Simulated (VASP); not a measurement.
Data:

```
V
1.0
    2.59325     0.00000     0.00000
    0.00000     4.23476     0.00000
    0.00000     0.00000    24.60367
V
8
Direct
  0.33333   0.75000   0.32610
  0.66667   0.25000   0.37578
  0.00000   0.75000   0.42547
  0.33333   0.25000   0.47516
  0.66667   0.75000   0.52484
  0.00000   0.25000   0.57453
  0.33333   0.75000   0.62422
  0.66667   0.25000   0.67390
```

All values below come from PBE GGA, VASP's PBE PAW potentials (set 64) (plane waves; VASP 6.6.1). Run with PREC = Normal, EDIFF = 1E-5, 400 eV cut-off, 11×7×1 Γ-centred mesh, first-order Methfessel-Paxton smearing of 0.10 eV, potentials V_sv.

Q: The ions are relaxed. Predict the relaxed structure.

A: 
```
V
1.0
    2.59325     0.00000     0.00000
    0.00000     4.23476     0.00000
    0.00000     0.00000    24.60367
V
8
Direct
  0.26448   0.75000   0.33438
  0.65629   0.25000   0.37681
  0.97937   0.75000   0.42517
  0.31776   0.25000   0.47698
  0.68224   0.75000   0.52302
  0.02063   0.25000   0.57483
  0.34371   0.75000   0.62319
  0.73552   0.25000   0.66562
```

Q: How much energy does the relaxation gain?

A: The energy (σ→0) changes by -29.5 meV/atom, in 21 ionic steps.

| step | E(σ→0) (eV) | max force (eV/Å) | pressure (GPa) | volume (Å³) |
|---|---|---|---|---|
| 1 | -68.0015 | 0.917 | -3.44 | 270.19 |
| 2 | -68.1208 | 0.647 | -3.07 | 270.19 |
| 3 | -68.1922 | 0.212 | -2.39 | 270.19 |
| 4 | -68.1923 | 0.214 | -2.31 | 270.19 |
| 5 | -68.2041 | 0.151 | -2.16 | 270.19 |
| 6 | -68.2138 | 0.119 | -1.90 | 270.19 |
| 7 | -68.2144 | 0.129 | -1.82 | 270.19 |
| 8 | -68.2228 | 0.089 | -1.71 | 270.19 |
| 9 | -68.2263 | 0.065 | -1.64 | 270.19 |
| 10 | -68.2266 | 0.106 | -1.48 | 270.19 |
| 11 | -68.2275 | 0.077 | -1.57 | 270.19 |
| 12 | -68.2294 | 0.045 | -1.47 | 270.19 |
| 13 | -68.2295 | 0.051 | -1.40 | 270.19 |
| 14 | -68.2307 | 0.037 | -1.37 | 270.19 |
| 15 | -68.2311 | 0.036 | -1.34 | 270.19 |
| 16 | -68.2313 | 0.053 | -1.30 | 270.19 |
| 17 | -68.2321 | 0.054 | -1.28 | 270.19 |
| 18 | -68.2344 | 0.066 | -1.22 | 270.19 |
| 19 | -68.2367 | 0.095 | -1.10 | 270.19 |
| 20 | -68.2377 | 0.036 | -1.01 | 270.19 |
| 21 | -68.2378 | 0.030 | -1.03 | 270.19 |

The cell is a thin slab with vacuum, built from V (bcc): (211) face. The run is not spin-polarised, so no magnetic state was tried.
